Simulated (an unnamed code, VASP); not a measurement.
# CsSbSe3 (perovskite type (invented)): VASP beside the unnamed code

Aim: how closely do two programs agree when they are given the same cell, functional and k mesh? The cell is generated by rule, not measured, and may not be a known phase. The cell is taken from a series of runs on this material, whose earlier steps may have relaxed, scaled, displaced or heated it; both programs get it as it stands.

Program: the unnamed code. Level of theory: plane waves, with VASP 6.6.1 beside it; LDA. Results are calculated unless marked as measured.

## 1. Set-up

It takes space group Pm-3m (No. 221, cubic). The conventional cell has a = 5.660 Å, b = 5.660 Å, c = 5.660 Å, α = 90.00°, β = 90.00°, γ = 90.00°. Nearest to Cs lie 12 Se at 4.00 Å. Nearest to Sb lie 6 Se at 2.83 Å. Nearest to Se lie 2 Sb at 2.83 Å and 4 Cs at 4.00 Å. Farther neighbours and most contacts between anions are not listed.

## 2. The unnamed code: relaxation of cell and atoms, LDA

The unnamed code runs on its default PAW (the set named soft_2) files.

The relaxed volume is the usual yardstick between codes: in a stiff, nearly cubic crystal its relative difference is about their pressure difference at one cell divided by the bulk modulus.

The input, input.yaml:

```yaml
crystal:
  lattice:
    - [5.66, 0.0, 0.0]
    - [0.0, 5.66, 0.0]
    - [0.0, 0.0, 5.66]
  atoms:
    - { symbol: Cs, position: [0.0, 0.0, 0.0] }
    - { symbol: Sb, position: [0.5, 0.5, 0.5] }
    - { symbol: Se, position: [0.5, 0.5, 0.0] }
    - { symbol: Se, position: [0.5, 0.0, 0.5] }
    - { symbol: Se, position: [0.0, 0.5, 0.5] }
kpoints:
  mp_grid: { grid: [6, 6, 6] }
hamiltonian:
  xc: lda
scf:
  occupations: { method: gaussian, width: 0.1 }
output:
  forces: true
  stress: true
  eigenvalues: true
  write_density: true
  write_potential: true
  elf: true
  volumetric_format: npy
relax:
  adjacent_minimum: "off"
  f_tol: 0.005
  max_steps: 80
  cell: { stress_tol: 0.05 }
```

The run is started by

```console
$ dft run input.yaml --threads 4 --pin off --max-ram 9216MiB --backend cpu --events-out ev --progress --plain --runs-dir out
```

Numbers of over 12 decimals in the logs are rounded to 6 here.

The log of the run:

```text
Engine: dft, aarch64-unknown-linux-gnu
Pseudopotentials: kind: paw
Pseudopotential: Cs, paw, valence charge 9, recommended cutoff 420 eV (normal), Cs.paw
Pseudopotential: Sb, paw, valence charge 15, recommended cutoff 420 eV (normal), Sb.paw
Pseudopotential: Se, paw, valence charge 16, recommended cutoff 420 eV (normal), Se.paw
Functional definition: SPW92
  exchange = slater_x
  correlation = pw_c
Crystal: 5 atoms, lattice volume = 181.321 Å³
Basis set: ecut = 420 eV, 3575 PW (Γ)
Bands: 44, of which v1, the nominal top of the filled ones, is band 36 counted from 1 (35 counted from 0)
Symmetry: 48 space group operations
Space group: Pm-3m (ITA 221), of the structure as read, at distance tolerance 5.7e-5 Å
k-points: 20 of 216
Non-local potential: Cs, projectors of the file, l = 0: 3, l = 1: 2, l = 2: 2, l = 3: 2
Non-local potential: Sb, projectors of the file, l = 0: 2, l = 1: 2, l = 2: 2, l = 3: 2
Non-local potential: Se, projectors of the file, l = 0: 2, l = 1: 2, l = 2: 3, l = 3: 1
PAW form: soft (Blöchl's): semilocal exchange-correlation on the pseudo side does not see the compensation charge
PAW frozen core: Cs, regenerated for the run's functional, and the local potential with it (the file was generated under x = pbe(κ = 0.804, μ = 0.219515), c = pbe(β = 0.066725))
PAW frozen core: Sb, regenerated for the run's functional, and the local potential with it (the file was generated under x = pbe(κ = 0.804, μ = 0.219515), c = pbe(β = 0.066725))
PAW frozen core: Se, regenerated for the run's functional, and the local potential with it (the file was generated under x = pbe(κ = 0.804, μ = 0.219515), c = pbe(β = 0.066725))
PAW one-centre angular grid: Cs, 194 points (default); XC on 64 Gauss nodes
PAW one-centre angular grid: Sb, 590 points (default); XC on 64 Gauss nodes
PAW one-centre angular grid: Se, 590 points (default); XC on 64 Gauss nodes
Initial density: superposition of atomic densities (neutral atoms: chi_scale 0, normalization atom), corrected by the library's trained network
Initial wavefunctions: pseudopotential atomic-orbital guess
Functional: x = slater, c = lda
SCF iter   1: F=—  HF=-27991.527040 eV  |F-HF|=—  |Δ(HF+E_count)|=         —  Δρ=5.38e-3  dr2=5.49e-2  ethr=1.77e-3  ⟨swp⟩=7.2  Hψ=3715  notcnv=0  defer=9
preconditioner: auto → LDOS  [metal: Δε(μ)=0.095 eV  Ē_g=9.457 eV  σ=0.100 eV  W_gap=0.45  n_scr=32 (ndim 8)  ℏωp=15.1 eV  f_vac=0.078  D(μ)=4.60/eV (n_scr^D=26)  β→1.0]
SCF iter   2: F=—  HF=-27991.513464 eV  |F-HF|=—  |Δ(HF+E_count)|=   1.36e-2  Δρ=1.63e-3  dr2=4.68e-3  ethr=7.62e-5  ⟨swp⟩=2.0  Hψ=1552  notcnv=0  defer=24
SCF iter   3: F=—  HF=-27991.511162 eV  |F-HF|=—  |Δ(HF+E_count)|=   2.30e-3  Δρ=5.99e-4  dr2=5.73e-4  ethr=6.50e-6  ⟨swp⟩=2.0  Hψ=1560  notcnv=0  defer=25
SCF iter   4: F=—  HF=-27991.510871 eV  |F-HF|=—  |Δ(HF+E_count)|=   2.91e-4  Δρ=2.31e-4  dr2=6.91e-5  ethr=7.96e-7  ⟨swp⟩=2.0  Hψ=1562  notcnv=0  defer=25
SCF iter   5: F=—  HF=-27991.510849 eV  |F-HF|=—  |Δ(HF+E_count)|=   2.20e-5  Δρ=4.23e-5  dr2=3.01e-6  ethr=9.60e-8  ⟨swp⟩=2.8  Hψ=1679  notcnv=0  defer=25
SCF iter   6: F=-27991.510848 eV  HF=-27991.510848 eV  |F-HF|=5.97e-9  |Δ(HF+E_count)|=   5.06e-7  Δρ=8.00e-6  dr2=7.95e-8  ethr=1.39e-10  ⟨swp⟩=13.7  Hψ=7009  notcnv=0
SCF 1 converged in 6 iterations: F = -27991.510848 eV  dr2 = 7.95e-8
  greatest PAW one-centre occupation: 1.000 electrons in one spin orbital (limit 2), on the Se atom at site 4 (counted from 0), in its partial waves of l = 2
relax step   1: F+E_penalty+E_count = -27991.51084838 eV  Δ(F+E_penalty+E_count) = +0.000e0 eV  max|allowed force component| = 9.677e-29 eV/Å  Δτ_max = 0.0000 Å  P = -5.136 GPa  Ω = 181.321 Å³  (6 SCF iters, dr2 threshold 1.00e-7 eV, accepted)
[...]
relax step   4: F+E_penalty+E_count = -27992.10097720 eV  Δ(F+E_penalty+E_count) = -1.244e-2 eV  max|allowed force component| = 1.169e-29 eV/Å  Δτ_max = 0.0000 Å  P = -0.099 GPa  Ω = 151.547 Å³  energy of the carried Pulay correction = +3.792e-3 eV  (4 SCF iters, dr2 threshold 5.00e-7 eV, accepted)
[...]
relax step   5: F+E_penalty+E_count = -27992.10112223 eV  Δ(F+E_penalty+E_count) = -1.450e-4 eV  max|allowed force component| = 1.026e-29 eV/Å  Δτ_max = 0.0000 Å  P = -0.004 GPa  Ω = 151.231 Å³  energy of the carried Pulay correction = +3.836e-3 eV  (4 SCF iters, dr2 threshold 2.44e-8 eV, accepted)
[...]
relax step   6: F+E_penalty+E_count = -27992.09741656 eV  Δ(F+E_penalty+E_count) = +3.706e-3 eV  max|allowed force component| = 2.681e-29 eV/Å  Δτ_max = 0.0000 Å  P = -0.010 GPa  Ω = 151.231 Å³  stress off target by 9.51e-3 GPa  SCF on the basis re-selected at this cell (its energy is not comparable with the rows above)  (6 SCF iters)
basis re-selected at this cell: Δ(F+E_penalty+E_count) = +3.706e-3 eV, ΔP = -0.005 GPa vs the last step (what re-selecting the basis moved, of the pressure what is left beyond the Pulay correction that the steps carried, after the strain that the cell walked since its last selection, with what the two solves' SCF thresholds leave and, on support functions, any second-order correction that the steps lacked; it is no measure of the basis error at this ecutwfc). The dense FFT grid was sized anew with the basis: this SCF ran on 36×36×36 points, the steps before it on 40×40×40, so part of this shift can come from that change (see relax.cell in the input reference). [rest of the remark cut]
SCF converged after 6 iterations
Free energy (F): -27992.097417 eV
Harris-Foulkes:  -27992.097417 eV  (|F-HF|=0.00e0)
Internal energy: -27992.080035 eV  (E = F + TS)
E sigma→0 (E₀):  -27992.088726 eV
Entropy (-TS):   -0.017381 eV (-3.476 meV/atom)
Fermi energy:    6.554944 eV
--- Per-component energies (eV) ---
  E_band       = -1432.517744
  E_kinetic    = 709.755583
  E_local      = -10469.204072  (includes V_loc(G=0)·N_el)
  E_nonlocal   = -1367.130417
  E_hartree    = 5046.984954
  E_xc         = -622.236161
  E_vxc        = -520.401545  (∫ρ·V_xc dr)
  E_paw        = -14811.185472  (= ΣΔE_a)
  E_vpaw       = 120.494733  (= ΣTr[D̂ρ^β])
  E_aug_tail   = -0.001851  (compensation charges beyond the density's cutoff)
  E_ewald      = -6486.544066
  E_core_change = 7.481467  (= ΣΔE_core)
  E_smearing   = -0.017381  (= −TS)
  E_closure    = 0.000000  (closes the sum)
  Σ components = -27992.097417   (vs F -27992.097417, Δ=0.00e0)
--- Forces (eV/Å), atoms counted from 1 ---
  atom   1  Cs    -0.00000000    -0.00000000    -0.00000000
  atom   2  Sb     0.00000000     0.00000000    -0.00000000
  atom   3  Se     0.00000000     0.00000000     0.00000000
  atom   4  Se     0.00000000     0.00000000    -0.00000000
  atom   5  Se     0.00000000    -0.00000000    -0.00000000
  max |Σ_I F_I| component: 3.42e-29 eV/Å
--- Stress (GPa, compression-positive) ---
       -0.009510      -0.000000      -0.000000
       -0.000000      -0.009510      -0.000000
       -0.000000      -0.000000      -0.009510
  P = ⅓ Tr σ = -0.0095 GPa (-0.095 kbar)
--- Band table (eV; the first three rows and the last of 20) ---
  k-point 0: bands = [... 32 lower, 5.9079, 5.9079, 6.2750, 6.2750, 6.2750, 10.8478, 10.9009, 10.9009, ... 4 higher]
  k-point 1: bands = [... 32 lower, 5.7941, 5.7941, 6.0950, 6.1670, 6.1670, 11.1694, 11.3139, 11.3166, ... 4 higher]
  k-point 2: bands = [... 32 lower, 5.5870, 5.5870, 5.9721, 5.9721, 6.0542, 10.2200, 11.6924, 11.9795, ... 4 higher]
  k-point 19: bands = [... 32 lower, 5.4332, 7.0426, 7.0426, 7.0426, 7.3280, 7.3280, 7.3280, 9.3061, ... 4 higher]
--- Relaxed structure (5 steps of the walk, 5 accepted, 1 SCFs on fresh bases) ---
  F+E_penalty+E_count = -27992.09741656 eV   max|allowed force component| = 2.681e-29 eV/Å   (the final SCF, on the basis selected at the relaxed cell)
  cell:  # Å, volume = 151.2314 Å³
    - [5.327793, 0, 0]
    - [0, 5.327793, 0]
    - [0, 0, 5.327793]
  atoms:
    - { symbol: Cs, position: [0, 0, 0] }
    - { symbol: Sb, position: [0.5, 0.5, 0.5] }
    - { symbol: Se, position: [0.5, 0.5, 0] }
    - { symbol: Se, position: [0.5, 0, 0.5] }
    - { symbol: Se, position: [0, 0.5, 0.5] }
```

It took 17 s on 4 threads of Arm Neoverse V2, shared host; peak memory 0.6 GiB.

## 3. VASP: relaxation of cell and atoms, LDA

The same cell, functional (in two slightly different forms), mesh and smearing now go to VASP, with its own data sets.

Lines of VASP's logs that name or quote its potential files are left out.

The input, INCAR:

```
SYSTEM = CsSbSe3
  PREC = Accurate
  ENCUT = 600
  EDIFF = 1E-6
  ISMEAR = 0
  SIGMA = 0.1
  LREAL = .False.
  LASPH = .True.
  NELM = 60
  ALGO = Normal
  ISIF = 3
  LWAVE = .False.
  LCHARG = .False.
  GGA = CA
  IBRION = 2
  NSW = 100
  EDIFFG = -0.005
```

The input, POSCAR:

```
CsSbSe3
1.0
    5.6600000000      0.0000000000      0.0000000000
    0.0000000000      5.6600000000      0.0000000000
    0.0000000000      0.0000000000      5.6600000000
Cs Sb Se
1 1 3
Direct
    0.0000000000      0.0000000000      0.0000000000
    0.5000000000      0.5000000000      0.5000000000
    0.5000000000      0.5000000000      0.0000000000
    0.5000000000      0.0000000000      0.5000000000
    0.0000000000      0.5000000000      0.5000000000
```

The input, KPOINTS:

```
regular mesh
0
Gamma
  6 6 6
  0 0 0
```

The projector-augmented-wave data sets are Cs_sv, Sb and Se (LDA family, release 64).

The run is started by

```console
$ mpirun -np 1 vasp_std > vasp.out
```

The log of the run:

```text
[banner, memory and clock lines left out]
POSCAR found type information on POSCAR CsSbSe
 POSCAR found :  3 types and       5 ions
 LDA part: xc-table for (Slater(with rela. corr.)+CA(PZ))
 , standard interpolation
 POSCAR, INCAR and KPOINTS ok, starting setup
 FFT: planning ... GRIDC
 FFT: planning ... GRID_SOFT
 FFT: planning ... GRID
 WAVECAR not read
 entering main loop
N       E                     dE             d eps       ncg     rms          rms(c)
DAV:   1     0.217203072010E+03    0.21720E+03   -0.13254E+04   800   0.148E+03
DAV:   2     0.161913502745E+01   -0.21558E+03   -0.21131E+03  1136   0.211E+02
DAV:   3    -0.196157195655E+02   -0.21235E+02   -0.20762E+02   920   0.784E+01
DAV:   4    -0.200748713044E+02   -0.45915E+00   -0.45485E+00   944   0.126E+01
DAV:   5    -0.200824396278E+02   -0.75683E-02   -0.75651E-02   968   0.165E+00    0.458E+00
DAV:   6    -0.193854333818E+02    0.69701E+00   -0.12240E+00   920   0.480E+00    0.275E+00
DAV:   7    -0.193726322737E+02    0.12801E-01   -0.19237E-01   944   0.190E+00    0.108E+00
DAV:   8    -0.193692984574E+02    0.33338E-02   -0.15378E-02   912   0.606E-01    0.422E-01
DAV:   9    -0.193687791262E+02    0.51933E-03   -0.35675E-03   936   0.346E-01    0.786E-02
DAV:  10    -0.193686625312E+02    0.11659E-03   -0.23407E-04   904   0.838E-02    0.570E-02
DAV:  11    -0.193686082081E+02    0.54323E-04   -0.35029E-04   936   0.935E-02    0.239E-02
DAV:  12    -0.193685928536E+02    0.15355E-04   -0.46713E-05   904   0.384E-02    0.145E-02
DAV:  13    -0.193685924275E+02    0.42609E-06   -0.42182E-06   912   0.958E-03
   1 F= -.19368592E+02 E0= -.19357358E+02  d E =-.193686E+02
       N       E                     dE             d eps       ncg     rms          rms(c)
DAV:   1    -0.235904146908E+02   -0.42218E+01   -0.84887E+01   896   0.483E+01    0.103E+01
DAV:   2    -0.207966987385E+02    0.27937E+01   -0.46033E+00   856   0.107E+01    0.412E+00
DAV:   3    -0.199693605462E+02    0.82734E+00   -0.28145E+00   884   0.759E+00    0.199E+00
DAV:   4    -0.199492132118E+02    0.20147E-01   -0.74413E-02   900   0.159E+00    0.838E-01
DAV:   5    -0.199417324876E+02    0.74807E-02   -0.20236E-02   908   0.723E-01    0.389E-01
DAV:   6    -0.199415610169E+02    0.17147E-03   -0.10001E-03   888   0.187E-01    0.535E-02
DAV:   7    -0.199415537235E+02    0.72935E-05   -0.80251E-05   912   0.468E-02    0.166E-02
DAV:   8    -0.199415493825E+02    0.43410E-05   -0.69168E-06   904   0.151E-02    0.625E-03
DAV:   9    -0.199415493123E+02    0.70234E-07   -0.38708E-07   516   0.380E-03
   2 F= -.19941549E+02 E0= -.19932873E+02  d E =-.572957E+00
       N       E                     dE             d eps       ncg     rms          rms(c)
DAV:   1    -0.199456560742E+02   -0.41067E-02   -0.77266E-02   884   0.139E+00    0.297E-01
DAV:   2    -0.199430446563E+02    0.26114E-02   -0.44809E-03   856   0.337E-01    0.121E-01
DAV:   3    -0.199422789416E+02    0.76571E-03   -0.25751E-03   884   0.230E-01    0.399E-02
DAV:   4    -0.199422552133E+02    0.23728E-04   -0.63143E-05   912   0.481E-02    0.175E-02
DAV:   5    -0.199422513312E+02    0.38821E-05   -0.10863E-05   908   0.174E-02    0.108E-02
DAV:   6    -0.199422510873E+02    0.24385E-06   -0.80509E-07   500   0.536E-03
   3 F= -.19942251E+02 E0= -.19933486E+02  d E =-.573659E+00
[... lines that VASP prints between these steps are left out, but for these:]
 reached required accuracy - stopping structural energy minimisation
```

(Part 1 of 2 ends here.)

[Lines on the potential files, build, host, timing and source positions are cut from VASP's logs without a mark.]

[Logs are printed without paths, hosts, clocks, repeated set-up lines and the standing remarks that a program may print on its own settings, such as how far it seeks lower states.]

[Hosts, paths, dates, database ids (printed as entryN), source tags and the programs' standing remarks are cut or masked in the printed files.]

[VASP runs that did not converge can be left out without a line of their own.]
